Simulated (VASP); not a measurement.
A convergence study with VASP on AlN (wurtzite): one setting is varied, all else stays as given below, so the limit is that of these other settings. ε∞ is the independent-particle value. Its differences are given as magnitudes: with too few empty bands, transitions are missing and ε∞ comes out too low.

```yaml
crystal:
  lattice:
    - [1.55500, -2.69334, 0.00000]
    - [1.55500, 2.69334, 0.00000]
    - [0.00000, 0.00000, 4.98000]
  atoms:
    - { symbol: Al, position: [0.66667, 0.33333, 0.50000] }
    - { symbol: Al, position: [0.33333, 0.66667, 0.00000] }
    - { symbol: N, position: [0.66667, 0.33333, 0.88200] }
    - { symbol: N, position: [0.33333, 0.66667, 0.38200] }
```

Method: PBE GGA, VASP's PBE PAW potentials (set 64) (plane waves; VASP). The tightest run used: 700 eV cut-off, 7×7×4 Γ-centred mesh, Gaussian smearing of 0.050 eV, potentials Al N.

The reference is NBANDS = 136, which took about 7 core-minutes. The timings are rough (shared machines, no repeats); factors under 2 mean little.

Problem. Of the settings NBANDS = 9; NBANDS = 10; NBANDS = 12; NBANDS = 16; NBANDS = 24; NBANDS = 40; NBANDS = 72; NBANDS = 136, which is the lowest that keeps the difference from the reference in mean ε∞ within 0.3 from there on, and what does it cost?

Solution. NBANDS = 16; its cost over the reference is about 1/7.
```
setting       difference in mean ε∞  cost over the reference
------------  ---------------------  -----------------------
NBANDS = 9                     2.26               about 1/10
NBANDS = 10                    1.52               about 1/10
NBANDS = 12                    0.81                about 1/9
NBANDS = 16                    0.22                about 1/7
NBANDS = 24                    0.07                about 1/5
NBANDS = 40                    0.02                about 1/3
NBANDS = 72                    0.00     within a factor of 2
NBANDS = 136                   0.00                reference
```

Left out are rungs that failed or repeat a setting and relaxations that didn't move; long series are thinned to 24 rows.

The compound is AlN in the wurtzite structure. The cell was not relaxed at this level.
